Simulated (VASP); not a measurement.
# ScPt3 (Pm-3m) in VASP: vibrations by perturbation theory with PBEsol

Aim: the vibrations by perturbation theory of ScPt3 with PBEsol.

Program: VASP 6.6.1. These are calculated values, not measurements. Logs are shortened: lines on timing, memory, paths and dates and some standing lists are left out, and cuts for length are marked.

### Step 1. The cell of the first run

It takes space group Pm-3m (No. 221, cubic). Conventional cell: a = 3.952 Å, b = 3.952 Å, c = 3.952 Å, α = 90.00°, β = 90.00°, γ = 90.00°. Within 3.7 Å of Sc (site symmetry m-3m) lie 12 Pt at 2.79 Å. Pt (site symmetry 4/mmm) has 4 Sc at 2.79 Å and 8 Pt at 2.79 Å within 3.7 Å.

### Step 2. Vibrations by perturbation theory, PBEsol

File INCAR:

```
SYSTEM = ScPt3
PREC = Accurate
ENCUT = 520
EDIFF = 1E-8
ISMEAR = 0
SIGMA = 0.15
LREAL = .False.
LASPH = .True.
NELM = 80
ALGO = Normal
ISIF = 2
LWAVE = .False.
LCHARG = .False.
GGA = PS
IBRION = 8
NSW = 1
```

File KPOINTS:

```
regular mesh
0
Gamma
  8 8 8
  0 0 0
```

File POSCAR:

```
ScPt3
1.0
    3.9515551873      0.0000000000      0.0000000000
    0.0000000000      3.9515551873      0.0000000000
    0.0000000000      0.0000000000      3.9515551873
Sc Pt
1 3
Direct
    0.0000000000      0.0000000000      0.0000000000
    0.0000000000      0.5000000000      0.5000000000
    0.5000000000      0.5000000000      0.0000000000
    0.5000000000      0.0000000000      0.5000000000
```

Potentials or basis: VASP PAW PBE potentials, release 64 (Sc_sv, Pt).

Command:

```
> cat potpaw_PBE.64/Sc_sv/POTCAR potpaw_PBE.64/Pt/POTCAR > POTCAR
> mpirun -np 1 vasp_std > vasp.out
```

OUTCAR:

```text
SYSTEM = ScPt3
   PREC = Accurate
   ENCUT = 520
   EDIFF = 1E-8
   ISMEAR = 0
   LREAL = .False.
   LASPH = .True.
   NELM = 80
   ISIF = 2
   GGA = PS
   IBRION = 8
   NSW = 1

 ion  position               nearest neighbor table
   1  0.000  0.000  0.000-   2 2.79   3 2.79   4 2.79   2 2.79   4 2.79   2 2.79   3 2.79   2 2.79
                             3 2.79   4 2.79   4 2.79   3 2.79
   2  0.000  0.500  0.500-   1 2.79   3 2.79   4 2.79   1 2.79   3 2.79   1 2.79   4 2.79   1 2.79
                             3 2.79   4 2.79   3 2.79   4 2.79
   3  0.500  0.500  0.000-   1 2.79   2 2.79   4 2.79   2 2.79   4 2.79   1 2.79   4 2.79   4 2.79
                             1 2.79   2 2.79   2 2.79   1 2.79
   4  0.500  0.000  0.500-   1 2.79   2 2.79   3 2.79   1 2.79   3 2.79   2 2.79   3 2.79   3 2.79
                             1 2.79   2 2.79   1 2.79   2 2.79

  LATTYP: Found a simple cubic cell.
 ALAT       =     3.9515551873

  Lattice vectors:

 A1 = (   3.9515551873,   0.0000000000,   0.0000000000)
 A2 = (   0.0000000000,   3.9515551873,   0.0000000000)
 A3 = (   0.0000000000,   0.0000000000,   3.9515551873)

Analysis of symmetry for initial positions (statically):
=====================================================================
 Subroutine PRICEL returns:
 Original cell was already a primitive cell.

 Routine SETGRP: Setting up the symmetry group for a
 simple cubic supercell.

 Subroutine GETGRP returns: Found 48 space group operations
 (whereof 48 operations were pure point group operations)
 out of a pool of 48 trial point group operations.

The static configuration has the point symmetry O_h .

Analysis of symmetry for dynamics (positions and initial velocities):
=====================================================================
 Subroutine PRICEL returns:
 Original cell was already a primitive cell.

 Routine SETGRP: Setting up the symmetry group for a
 simple cubic supercell.

 Subroutine GETGRP returns: Found 48 space group operations
 (whereof 48 operations were pure point group operations)
 out of a pool of 48 trial point group operations.

The dynamic configuration has the point symmetry O_h .

 Subroutine INISYM returns: Found 48 space group operations
 (whereof 48 operations are pure point group operations),
 and found     1 'primitive' translations

----------------------------------------------------------------------------------------

                                     Primitive cell

  volume of cell :      61.7027

  direct lattice vectors                    reciprocal lattice vectors
     3.951555187  0.000000000  0.000000000     0.253064921  0.000000000  0.000000000
     0.000000000  3.951555187  0.000000000     0.000000000  0.253064921  0.000000000
     0.000000000  0.000000000  3.951555187     0.000000000  0.000000000  0.253064921

  length of vectors
     3.951555187  3.951555187  3.951555187     0.253064921  0.253064921  0.253064921

  position of ions in fractional coordinates (direct lattice)
     0.000000000  0.000000000  0.000000000
     0.000000000  0.500000000  0.500000000
     0.500000000  0.500000000  0.000000000
     0.500000000  0.000000000  0.500000000

  ion indices of the primitive-cell ions
   primitive index   ion index
                 1           1
                 2           2
                 3           3
                 4           4

----------------------------------------------------------------------------------------

 KPOINTS: regular mesh

Automatic generation of k-mesh.
 Grid dimensions read from file:
 generate k-points for:    8    8    8

 Generating k-lattice:

  Cartesian coordinates                     Fractional coordinates (reciprocal lattice)
     0.031633115  0.000000000  0.000000000     0.125000000  0.000000000  0.000000000
     0.000000000  0.031633115  0.000000000     0.000000000  0.125000000  0.000000000
     0.000000000  0.000000000  0.031633115     0.000000000  0.000000000  0.125000000

  Length of vectors
     0.031633115  0.031633115  0.031633115
[... 80 lines left out ...]
   LHFCALC =     F    Hartree Fock is set to
   AEXX    =    0.0000 exact exchange contribution
   IVDW    =     0    specifies the selected vdW correction
   LEPSILON=     F    determine dielectric tensor
   LRPA    =     F    only Hartree local field effects (RPA)
 non-spin polarized calculation
 Gauss-broadening in eV      SIGMA  =   0.15
  energy-cutoff  :      520.00
  volume of cell :       61.70
 maximum number of plane-waves:      1682
 NGX is ok and might be reduce to    30
   NGX = 15   NGY = 15   NGZ = 15

--------------------------------------- Ionic step        1  -------------------------------------------

 number of electron      41.0000010 magnetization

 Free energy of the ion-electron system (eV)
  ---------------------------------------------------
  ext. energy  EPLUGINS =         0.00000000
  ---------------------------------------------------
  free energy    TOTEN  =       -31.73605469 eV

  energy without entropy =      -31.69679023  energy(sigma->0) =      -31.71642246

 E-fermi :   9.6303     XC(G=0): -13.1464

 val. band max:        9.6251331773   @ k =   0.3750   0.2500   0.2500
 cond. band min:       9.6471015844   @ k =   0.2500   0.2500   0.1250
 fundamental gap:      0.0219684071
 Fermi energy:         9.6303321210

 k-point     1 :       0.0000    0.0000    0.0000
  band No.  band energies     occupation
      1     -39.0430      2.00000
      2     -17.8030      2.00000
      3     -17.8030      2.00000
      4     -17.8030      2.00000
      5       0.4469      2.00000
      6       3.2571      2.00000
[... 637 lines left out ...]
     23      11.7143      0.00000
     24      12.0428      0.00000

 [... further k-points ...]

------------------------ aborting loop because EDIFF is reached ----------------------------------------

  FORCE on cell =-STRESS in cart. coord.  units (eV):
  Direction    XX          YY          ZZ          XY          YZ          ZX
  --------------------------------------------------------------------------------------
  -------------------------------------------------------------------------------------
  Total        0.0447433      0.0447433      0.0447433      0.0000000     -0.0000000      0.0000000
  in kB        1.1618089      1.1618089      1.1618089      0.0000000     -0.0000000      0.0000000
  external PRESSURE =       1.1618089 kB  Pullay stress =       0.0000000 kB

 VOLUME and BASIS-vectors are now :
 -----------------------------------------------------------------------------
  energy-cutoff  :      520.00
  volume of cell :       61.70
      direct lattice vectors                 reciprocal lattice vectors
     3.951555187  0.000000000  0.000000000     0.253064921  0.000000000  0.000000000
     0.000000000  3.951555187  0.000000000     0.000000000  0.253064921  0.000000000
     0.000000000  0.000000000  3.951555187     0.000000000  0.000000000  0.253064921

 POSITION                                       TOTAL-FORCE (eV/Angst)
 -----------------------------------------------------------------------------------
      0.00000      0.00000      0.00000         0.000000      0.000000      0.000000
      0.00000      1.97578      1.97578         0.000000      0.000000      0.000000
      1.97578      1.97578      0.00000         0.000000      0.000000      0.000000
      1.97578      0.00000      1.97578         0.000000      0.000000      0.000000
 -----------------------------------------------------------------------------------
    total drift:                                0.000000      0.000000     -0.000000

  FREE ENERGIE OF THE ION-ELECTRON SYSTEM (eV)
  ---------------------------------------------------
  free  energy   TOTEN  =       -31.7360546948 eV

  energy  without entropy=      -31.6967902266  energy(sigma->0) =      -31.71642246

[... ionic steps 2 to 3 ...]

--------------------------------------- Ionic step        4  -------------------------------------------

------------------------ aborting loop because EDIFF is reached ----------------------------------------

[... ionic steps 5 to 6 ...]

--------------------------------------- Ionic step        7  -------------------------------------------

------------------------ aborting loop because EDIFF is reached ----------------------------------------

--------------------------------------- Ionic step        8  -------------------------------------------

 Free energy of the ion-electron system (eV)
  ---------------------------------------------------
  ---------------------------------------------------
  free energy    TOTEN  =        -0.25616988 eV

  energy without entropy =       -0.25616989

------------------------ aborting loop because EDIFF is reached ----------------------------------------

 INTERNAL STRAIN TENSOR  FOR ION    2  DIRECTION 2   (eV/Angst):
 -----------------------------------------------------------------------------
    -0.05096  0.00000  0.00000
     0.00000 -0.01318  0.00000
     0.00000  0.00000  0.05885

 INTERNAL STRAIN TENSOR FOR ION    4 for displacements in x,y,z  (eV/Angst):
          X           Y           Z          XY          YZ          ZX
  --------------------------------------------------------------------------------
  x     0.00000     0.00000     0.00000     0.00000     0.00000     0.00000
  y     0.00000     0.00000     0.00000     0.00000     0.00000     0.00000
  z     0.00000     0.00000     0.00000     0.00000     0.00000     0.00000

 SECOND DERIVATIVES (NOT SYMMETRIZED)
 ------------------------------------
               1X          1Y          1Z          2X          2Y          2Z          3X          3Y          3Z          4X          4Y          4Z
  1X    -8.124021    0.000000   -0.000000    0.349291    0.000000    0.000000    3.887365    0.000000    0.000000    3.887365   -0.000000    0.000000
  1Y     0.000000   -8.124021    0.000000   -0.000000    3.887365    0.000000    0.000000    3.887365   -0.000000    0.000000    0.349291   -0.000000
  1Z    -0.000000   -0.000000   -8.124021    0.000000    0.000000    3.887365   -0.000000   -0.000000    0.349291    0.000000    0.000000    3.887365
  2X     0.349877   -0.000000    0.000000  -13.255089   -0.000000    0.000000    6.452606   -0.000000    0.000000    6.452606   -0.000000    0.000000
  2Y     0.000000    3.885902    0.000000    0.000000  -10.751483    0.000000    0.000000    0.413018    0.000000    0.000000    6.452564    0.000000
  2Z     0.000000    0.000000    3.885902    0.000000    0.000000  -10.751483    0.000000    0.000000    6.452564    0.000000    0.000000    0.413018
  3X     3.885902    0.000000    0.000000    6.452564    0.000000    0.000000  -10.751483    0.000000    0.000000    0.413018    0.000000    0.000000
  3Y     0.000000    3.885902    0.000000    0.000000    0.413018    0.000000    0.000000  -10.751483    0.000000    0.000000    6.452564    0.000000
  3Z    -0.000000   -0.000000    0.349877   -0.000000    0.000000    6.452606   -0.000000   -0.000000  -13.255089    0.000000   -0.000000    6.452606
  4X     3.885902    0.000000    0.000000    6.452564    0.000000    0.000000    0.413018    0.000000    0.000000  -10.751483    0.000000    0.000000
  4Y    -0.000000    0.349877   -0.000000   -0.000000    6.452606   -0.000000   -0.000000    6.452606   -0.000000    0.000000  -13.255089   -0.000000
  4Z     0.000000    0.000000    3.885902    0.000000    0.000000    0.413018    0.000000    0.000000    6.452564    0.000000    0.000000  -10.751483

 Eigenvectors and eigenvalues of the dynamical matrix
 ----------------------------------------------------

   1 f  =    7.078970 THz    44.478477 2PiTHz  236.129006 cm-1    29.276252 meV
             X         Y         Z           dx          dy          dz
      0.000000  0.000000  0.000000    -0.000000   -0.000000   -0.916057
      0.000000  1.975778  1.975778     0.000000   -0.000000    0.273315
      1.975778  1.975778  0.000000     0.000000   -0.000000   -0.106942
      1.975778  0.000000  1.975778     0.000000    0.000000    0.273315
[... 71 lines left out ...]
  12 f/i=    0.000264 THz     0.001659 2PiTHz    0.008809 cm-1     0.001092 meV
             X         Y         Z           dx          dy          dz
      0.000000  0.000000  0.000000     0.266591   -0.015563    0.002411
      0.000000  1.975778  1.975778     0.555402   -0.032425    0.005022
      1.975778  1.975778  0.000000     0.555419   -0.032425    0.005022
      1.975778  0.000000  1.975778     0.555419   -0.032424    0.005022

--------------------------------------------------------------------------------------------------------

 ELASTIC MODULI CONTR FROM IONIC RELAXATION (kBar)
 Direction    XX          YY          ZZ          XY          YZ          ZX
 --------------------------------------------------------------------------------
 XX           0.0000      0.0000      0.0000      0.0000      0.0000      0.0000
 YY           0.0000      0.0000      0.0000      0.0000      0.0000      0.0000
 ZZ           0.0000      0.0000      0.0000      0.0000      0.0000      0.0000
 XY           0.0000      0.0000      0.0000      0.0000      0.0000      0.0000
 YZ           0.0000      0.0000      0.0000      0.0000      0.0000      0.0000
 ZX           0.0000      0.0000      0.0000      0.0000      0.0000      0.0000
 --------------------------------------------------------------------------------
```

It took 9.8 min on 1 thread of AMD EPYC 7R13 (Zen 3), shared host; peak memory 0.51 GiB.

Results:

| Item | Value |
| --- | --- |
| Highest phonon frequency at Γ | 236 cm⁻¹ |

Phonon frequencies in cm⁻¹ (negative: imaginary):
```
              q point                                frequencies
(0.000, 0.000, 0.000)  0 0 0 125 125 125 162 162 162 236 236 236
```

Caveat: the PAW data sets were made with another functional, which shifts forces and pressure a little; spin-orbit coupling is left out, which moves the levels of the heavy elements.
